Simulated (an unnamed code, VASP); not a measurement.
## Ti (Ti strained to the junction's net) in two plane-wave programs

Wanted: the spread between two codes on one cell, functional and k mesh. The structure shown is the end of the unnamed-code relaxation below.

Program: the unnamed code. Level of theory: plane waves, with VASP 6.6.1 beside it; PBE. Results are calculated unless marked as measured.

### 1. The starting structure

The structure is hexagonal, space group P6_3/mmc (No. 194). Conventional cell: a = 3.005 Å, b = 3.005 Å, c = 4.572 Å, α = 90.00°, β = 90.00°, γ = 120.00°. Nearest to Ti lie 12 Ti at 2.87 to 3.01 Å.

### 2. The unnamed code: relaxation, PBE

The unnamed code runs on its default PAW (the set named soft_2) files.

This run makes the geometry at which the two programs are then compared.

Input file input.yaml:

```yaml
crystal:
  lattice:
    - [3.005, 0.0, 0.0]
    - [-1.5025, 2.6024063384, 0.0]
    - [0.0, 0.0, 4.5666808874]
  atoms:
    - { symbol: Ti, position: [0.0, 0.0, 0.0] }
    - { symbol: Ti, position: [0.3333333333, 0.6666666667, 0.5] }
kpoints:
  mp_grid: { grid: [18, 18, 7] }
scf:
  occupations: { method: fermi_dirac, width: 0.1 }
  max_iter: 150
hamiltonian:
  xc: pbe
relax:
  f_tol: 0.01
  max_steps: 40
  cell: { fix: [a, b, angles] }
```

The run is started by

```
$ dft run input.yaml --threads 4 --pin off --max-ram 16384MiB --backend cpu --events-out ev --progress --plain --runs-dir out
```

Numbers of over 12 decimals in the logs are rounded to 6 here.

The program printed:

```text
Engine: dft, aarch64-unknown-linux-gnu
Pseudopotentials: kind: paw
Pseudopotential: Ti, paw, valence charge 12, recommended cutoff 420 eV (normal), Ti.paw
Functional definition: PBE
  parameter kappa = 0.804
  parameter beta = 0.066725
  exchange = pbe_x(kappa = kappa, mu = beta*pi^2/3)
  correlation = pbe_c(beta = beta)
Crystal: 2 atoms, lattice volume = 35.712 Å³
Basis set: ecut = 420 eV, 675 PW (Γ), exchange–correlation on 48×48×64 points (8 copies of the dense FFT grid, shifted against one another)
Bands: 16, of which v1, the nominal top of the filled ones, is band 12 counted from 1 (11 counted from 0)
Symmetry: 24 space group operations
Space group: P63/mmc (ITA 194), of the structure as read, at distance tolerance 3.3e-5 Å
k-points: 148 of 2268
Non-local potential: Ti, projectors of the file, l = 0: 3, l = 1: 2, l = 2: 3, l = 3: 1
PAW form: soft (Blöchl's): semilocal exchange-correlation on the pseudo side does not see the compensation charge
PAW one-centre angular grid: Ti, 590 points (default); XC on 64 Gauss nodes
Initial density: superposition of atomic densities (neutral atoms: chi_scale 0, normalization atom), corrected by the library's trained network
Initial wavefunctions: pseudopotential atomic-orbital guess
Functional: x = pbe(κ = 0.804, μ = 0.219515), c = pbe(β = 0.066725)
SCF iter   1: F=—  HF=-4999.350826 eV  |F-HF|=—  |Δ(HF+E_count)|=         —  Δρ=4.85e-3  dr2=4.64e-3  ethr=1.77e-3  ⟨swp⟩=4.4  Hψ=22021  notcnv=0
automatic band count: the SCF goes on with 20 bands, as 16 were too few: the levels above may hold too much charge
preconditioner: auto → none  [metal: Δε(μ)=0.005 eV  Ē_g=4.038 eV  σ=0.100 eV  W_gap=0.01  n_scr=8 (ndim 8)  ℏωp=17.6 eV  f_vac=0.000  D(μ)=2.21/eV (n_scr^D=22)  sad-step TF]
SCF iter   2: F=—  HF=-4999.349652 eV  |F-HF|=—  |Δ(HF+E_count)|=   1.17e-3  Δρ=2.46e-3  dr2=1.46e-3  ethr=1.93e-5  ⟨swp⟩=1.0  Hψ=4144  notcnv=0
SCF iter   3: F=—  HF=-4999.349625 eV  |F-HF|=—  |Δ(HF+E_count)|=   2.69e-5  Δρ=2.56e-4  dr2=1.08e-5  ethr=6.09e-6  ⟨swp⟩=2.3  Hψ=3822  notcnv=0
SCF iter   4: F=—  HF=-4999.349606 eV  |F-HF|=—  |Δ(HF+E_count)|=   1.87e-5  Δρ=5.92e-5  dr2=9.13e-7  ethr=4.49e-8  ⟨swp⟩=2.3  Hψ=4800  notcnv=0
iter 5 did not close the SCF: its close was put off for the readings that it lacked (scf_convergence_deferred on its scf_iter line)
SCF iter   5: F=-4999.349606 eV  HF=-4999.349606 eV  |F-HF|=8.46e-9  |Δ(HF+E_count)|=   2.27e-8  Δρ=8.52e-6  dr2=9.92e-9  ethr=3.81e-9  ⟨swp⟩=3.0  Hψ=5423  notcnv=0
SCF iter   6: F=-4999.349606 eV  HF=-4999.349606 eV  |F-HF|=8.19e-12  |Δ(HF+E_count)|=   9.41e-9  Δρ=3.31e-7  dr2=9.91e-12  ethr=4.13e-11  ⟨swp⟩=2.0  Hψ=8361  notcnv=0
SCF 1 converged in 6 iterations: F = -4999.349606 eV  dr2 = 9.91e-12
  greatest PAW one-centre occupation: 0.999 electrons in one spin orbital (limit 2), on the Ti atom at site 1 (counted from 0), in its partial waves of l = 0
relax step   1: F+E_penalty+E_count = -4999.34960604 eV  Δ(F+E_penalty+E_count) = +0.000e0 eV  max|allowed force component| = 2.683e-16 eV/Å  Δτ_max = 0.0000 Å  P = -2.548 GPa  Ω = 35.712 Å³  fix = [a, b, alpha, beta, gamma]  reactions: a -3.931, b -3.931 GPa  (6 SCF iters, dr2 threshold 1.00e-7 eV, accepted)
[...]
relax step   2: F+E_penalty+E_count = -4999.34962673 eV  Δ(F+E_penalty+E_count) = -2.069e-5 eV  max|allowed force component| = 2.498e-16 eV/Å  Δτ_max = 0.0000 Å  P = -2.724 GPa  Ω = 35.773 Å³  energy of the carried Pulay correction = -5.273e-6 eV  fix = [a, b, alpha, beta, gamma]  reactions: a -4.046, b -4.046 GPa  (6 SCF iters, dr2 threshold 1.19e-7 eV, accepted)
[...]
relax step   3: F+E_penalty+E_count = -4999.34963215 eV  Δ(F+E_penalty+E_count) = -5.423e-6 eV  max|allowed force component| = 4.441e-16 eV/Å  Δτ_max = 0.0000 Å  P = -2.677 GPa  Ω = 35.757 Å³  energy of the carried Pulay correction = -3.864e-6 eV  fix = [a, b, alpha, beta, gamma]  reactions: a -4.016, b -4.016 GPa  (6 SCF iters, dr2 threshold 1.59e-8 eV, accepted)
[...]
relax step   4: F+E_penalty+E_count = -4999.34963597 eV  Δ(F+E_penalty+E_count) = -3.819e-6 eV  max|allowed force component| = 4.441e-16 eV/Å  Δτ_max = 0.0000 Å  P = -2.677 GPa  Ω = 35.757 Å³  fix = [a, b, alpha, beta, gamma]  reactions: a -4.016, b -4.016 GPa  stress off target by 5.64e-4 GPa on what of the cell is left free  SCF on the basis re-selected at this cell (its energy is not comparable with the rows above)  (8 SCF iters)
basis re-selected at this cell: Δ(F+E_penalty+E_count) = -3.819e-6 eV, ΔP = -0.000 GPa vs the last step (what re-selecting the basis moved, of the pressure what is left beyond the Pulay correction that the steps carried, after the strain that the cell walked since its last selection, with what the two solves' SCF thresholds leave and, on support functions, any second-order correction that the steps lacked; it is no m [...]
SCF converged after 8 iterations
Free energy (F): -4999.349636 eV
Harris-Foulkes:  -4999.349636 eV  (|F-HF|=0.00e0)
Internal energy: -4999.271052 eV  (E = F + TS)
E sigma→0 (E₀):  -4999.310344 eV
Entropy (-TS):   -0.078584 eV (-39.292 meV/atom)
Fermi energy:    12.919118 eV
--- Per-component energies (eV) ---
  E_band       = -326.435124
  E_kinetic    = 543.319974
  E_local      = -1659.785348  (includes V_loc(G=0)·N_el)
  E_nonlocal   = 16.069443
  E_hartree    = 679.294020
  E_xc         = -194.450910
  E_vxc        = -243.216957  (∫ρ·V_xc dr)
  E_paw        = -2094.950684  (= ΣΔE_a)
  E_vpaw       = -341.410523  (= ΣTr[D̂ρ^β])
  E_aug_tail   = 0.000246  (compensation charges beyond the density's cutoff)
  E_ewald      = -2288.767793
  E_smearing   = -0.078584  (= −TS)
  E_closure    = 0.000000  (closes the sum)
  Σ components = -4999.349636   (vs F -4999.349636, Δ=0.00e0)
--- Forces (eV/Å), atoms counted from 1 ---
  atom   1  Ti     0.00000000    -0.00000000     0.00000000
  atom   2  Ti     0.00000000     0.00000000     0.00000000
  max |Σ_I F_I| component: 3.70e-17 eV/Å
--- Stress (GPa, compression-positive) ---
       -4.015840       0.000000       0.000000
        0.000000      -4.015840       0.000000
        0.000000       0.000000      -0.000564
  P = ⅓ Tr σ = -2.6774 GPa (-26.774 kbar)
--- Relaxed structure (3 steps of the walk, 3 accepted, 1 SCFs on fresh bases) ---
  F+E_penalty+E_count = -4999.34963597 eV   max|allowed force component| = 4.441e-16 eV/Å   (the final SCF, on the basis selected at the relaxed cell)
  cell:  # Å, volume = 35.7565 Å³
    - [3.005000, 0, 0.0]
    - [-1.502500, 2.602406, 0.0]
    - [0.0, 0.0, 4.572310]
  atoms:
    - { symbol: Ti, position: [9.251858539620032e-18, -5.0885221963063393e-17, 0.0] }
    - { symbol: Ti, position: [0.333333, 0.666667, 0.500000] }
```

Wall time 4.2 s (4 threads of Arm Neoverse V2, shared host); peak memory 0.32 GiB.

The column dr2 measures how far the density is from self-consistency, as an energy; F and HF (Harris–Foulkes) agree once it is small.

### 3. VASP: single point, PBE

The same cell, functional, mesh and smearing now go to VASP, with its own data sets.

Lines of VASP's logs that name or quote its potential files are left out.

Input file INCAR:

```
SYSTEM = Ti
PREC = Accurate
ENCUT = 500
EDIFF = 1E-06
NELM = 120
ISMEAR = -1
SIGMA = 0.1
LREAL = .FALSE.
ALGO = Normal
GGA = PE
NBANDS = 18
LASPH = .TRUE.
LORBIT = 11
LWAVE = .FALSE.
LCHARG = .FALSE.
ISIF = 2
GGA_COMPAT = .FALSE.
```

Input file POSCAR:

```
Ti
1.0
    3.0050000000      0.0000000000      0.0000000000
   -1.5025000000      2.6024063384      0.0000000000
    0.0000000000      0.0000000000      4.5723101794
Ti
2
Direct
    0.0000000000      1.0000000000      0.0000000000
    0.3333333334      0.6666666666      0.5000000000
```

Input file KPOINTS:

```
Automatic mesh
0
Gamma
18 18 7
0 0 0
```

The projector-augmented-wave data sets are Ti_sv (PBE family, release 64).

The run is started by

```
$ mpirun -np 1 vasp_std
```

The program printed:

```text
[banner, memory and clock lines left out]
running    1 mpi-ranks, on    1 nodes
 distrk:  each k-point on    1 cores,    1 groups
 distr:  one band on    1 cores,    1 groups

 POSCAR found type information on POSCAR Ti
 POSCAR found :  1 types and       2 ions
 LDA part: xc-table for (Slater+PW92), standard interpolation
 POSCAR, INCAR and KPOINTS ok, starting setup
 FFT: planning ... GRIDC
 FFT: planning ... GRID_SOFT
 FFT: planning ... GRID
 WAVECAR not read
 entering main loop
       N       E                     dE             d eps       ncg     rms          rms(c)
DAV:   1     0.251106774875E+03    0.25111E+03   -0.12560E+04  5328   0.160E+03
DAV:   2     0.718190449466E+01   -0.24392E+03   -0.24093E+03  5406   0.448E+02
DAV:   3    -0.169998784736E+02   -0.24182E+02   -0.23878E+02 10012   0.122E+02
DAV:   4    -0.178144298068E+02   -0.81455E+00   -0.81366E+00  6226   0.220E+01
DAV:   5    -0.178537118374E+02   -0.39282E-01   -0.39270E-01  8532   0.362E+00    0.116E+01
DAV:   6    -0.156801625907E+02    0.21735E+01   -0.83993E+00  6334   0.297E+01    0.283E+00
DAV:   7    -0.156702172826E+02    0.99453E-02   -0.72529E-01  8088   0.637E+00    0.202E+00
DAV:   8    -0.156956666684E+02   -0.25449E-01   -0.21270E-01  6354   0.552E+00    0.707E-01
DAV:   9    -0.156864394287E+02    0.92272E-02   -0.52312E-02  6390   0.235E+00    0.599E-02
DAV:  10    -0.156866688732E+02   -0.22944E-03   -0.23003E-03  7696   0.337E-01    0.841E-02
DAV:  11    -0.156867288824E+02   -0.60009E-04   -0.23707E-04  6584   0.103E-01    0.282E-02
DAV:  12    -0.156867218263E+02    0.70561E-05   -0.25482E-05  7552   0.405E-02    0.110E-02
DAV:  13    -0.156867230360E+02   -0.12097E-05   -0.20240E-06  5496   0.139E-02    0.164E-03
DAV:  14    -0.156867231318E+02   -0.95828E-07   -0.34665E-07  3078   0.425E-03
   1 F= -.15686723E+02 E0= -.15647243E+02  d E =-.789599E-01
```

OUTCAR, selected parts (step 3):

```text
ion  position               nearest neighbor table
   1  0.000  0.000  0.000-   2 2.87   2 2.87   2 2.87   2 2.87   2 2.87   2 2.87
   2  0.333  0.667  0.500-   1 2.87   1 2.87   1 2.87   1 2.87   1 2.87   1 2.87

  LATTYP: Found a hexagonal cell.
 ALAT       =     3.0050000000
 C/A-ratio  =     1.5215674474

 Subroutine GETGRP returns: Found 24 space group operations
 (whereof 12 operations were pure point group operations)

The static configuration has the point symmetry D_3h.
 The point group associated with its full space group is D_6h.

 Found    148 irreducible k-points:

   k-points           NKPTS =    148   k-points in BZ     NKDIM =    148   number of bands    NBANDS=     18

   dimension x,y,z NGX =    24 NGY =   24 NGZ =   36
   dimension x,y,z NGXF=    48 NGYF=   48 NGZF=   72

   ENCUT  =  500.0 eV  36.75 Ry    6.06 a.u.   5.48  5.48  8.34*2*pi/ulx,y,z

   NELECT =      24.0000    total number of electrons

 k-points in reciprocal lattice and weights: Automatic mesh
   0.00000000  0.00000000  0.00000000       0.000
   0.05555556  0.00000000  0.00000000       0.003
   0.11111111  0.00000000  0.00000000       0.003
   0.16666667  0.00000000  0.00000000       0.003
   0.22222222  0.00000000  0.00000000       0.003
   0.27777778  0.00000000  0.00000000       0.003
   0.33333333 -0.00000000  0.00000000       0.003
   0.38888889  0.00000000  0.00000000       0.003
   0.44444444  0.00000000  0.00000000       0.003
[...]
0.33333333  0.27777778  0.42857143       0.011
   0.33333333  0.33333333  0.42857143       0.002

 average (electrostatic) potential at core
       1 -72.8377       2 -72.8377

 E-fermi :   8.0200

 k-point     1 :       0.0000    0.0000    0.0000
  band No.  band energies     occupation
    ...
      6     -24.7642      2.00000
      7     -24.7642      2.00000
      8     -24.7622      2.00000
      9       1.8962      2.00000
     10       5.4426      2.00000
     11       8.7431      0.00145
     12       8.7431      0.00145
     13       9.1076      0.00004
     14       9.1425      0.00003
     15       9.2869      0.00001
    ...

 k-point     2 :       0.0556    0.0000    0.0000
  band No.  band energies     occupation
    ...
      6     -24.7759      2.00000
      7     -24.7655      2.00000
      8     -24.7653      2.00000
      9       1.9787      2.00000
     10       5.5044      2.00000
     11       8.5987      0.00612
     12       8.8001      0.00082
     13       8.8978      0.00031
     14       9.2381      0.00001
     15       9.2623      0.00001
    ...

 k-point     3 :       0.1111    0.0000    0.0000
  band No.  band energies     occupation
    ...
      6     -24.8095      2.00000
      7     -24.7752      2.00000
      8     -24.7687      2.00000
      9       2.2217      2.00000
     10       5.6790      2.00000
     11       8.3161      0.09847
     12       8.4366      0.03057
     13       8.9684      0.00015
     14       9.1377      0.00003
     15       9.2498      0.00001
    ...

  Total       -0.9517851     -0.9517851     -0.0619940      0.0000000      0.0000000      0.0000000
  in kB      -42.6475644    -42.6475644     -2.7778251      0.0000000      0.0000000      0.0000000
  external PRESSURE =     -29.3576513 kB  Pullay stress =       0.0000000 kB

  energy-cutoff  :      500.00
  volume of cell :       35.76
      direct lattice vectors                 reciprocal lattice vectors
     3.005000000  0.000000000  0.000000000     0.332778702  0.192129873  0.000000000
    -1.502500000  2.602406338  0.000000000     0.000000000  0.384259747  0.000000000
     0.000000000  0.000000000  4.572310179     0.000000000  0.000000000  0.218707822

 POSITION                                       TOTAL-FORCE (eV/Angst)
 -----------------------------------------------------------------------------------
      0.00000      0.00000      0.00000        -0.000000      0.000000      0.000000
      0.00000      1.73494      2.28616         0.000000     -0.000000      0.000000
 -----------------------------------------------------------------------------------
    total drift:                               -0.000001      0.000000      0.000000

  FREE ENERGIE OF THE ION-ELECTRON SYSTEM (eV)
  ---------------------------------------------------
  free  energy   TOTEN  =       -15.6867231318 eV

  energy  without entropy=      -15.6077632019  energy(sigma->0) =      -15.64724317

 total charge
# of ion       s       p       d       tot
------------------------------------------
    1        2.244   6.115   1.862  10.221
    2        2.244   6.115   1.862  10.221
--------------------------------------------------
tot          4.488  12.229   3.724  20.442

[... 3 further parts left out ...]
```

The run ends at a pressure of -2.94 GPa.

### 4. Side by side

Known differences besides the potentials themselves: the cutoff is 420 eV in the unnamed code and 500 eV in VASP; the unnamed code's pressure holds a Pulay correction, VASP's none. Total energies have different zeros and are not compared.

The two programs side by side:

```csv
quantity,unnamed code,VASP,difference
pressure (GPa),-2.68,-2.94,+0.26
```

### 5. Results

- difference in pressure (single point, PBE): 0.26 GPa

What this shows: The difference in pressure is 0.26 GPa (single point, PBE), within the 1 GPa picked in this series as the mark of a large difference. Such differences can come from data sets, numerical settings and the points named under the comparisons, not from the functional's error against experiment.

[Lines on the potential files, build, host, timing and source positions are cut from VASP's logs without a mark.]

[Logs are printed without paths, hosts, clocks, repeated set-up lines and the standing remarks that a program may print on its own settings, such as how far it seeks lower states.]

[Hosts, paths, dates, database ids (printed as entryN), source tags and the programs' standing remarks are cut or masked in the printed files.]

[VASP runs that did not converge can be left out without a line of their own.]
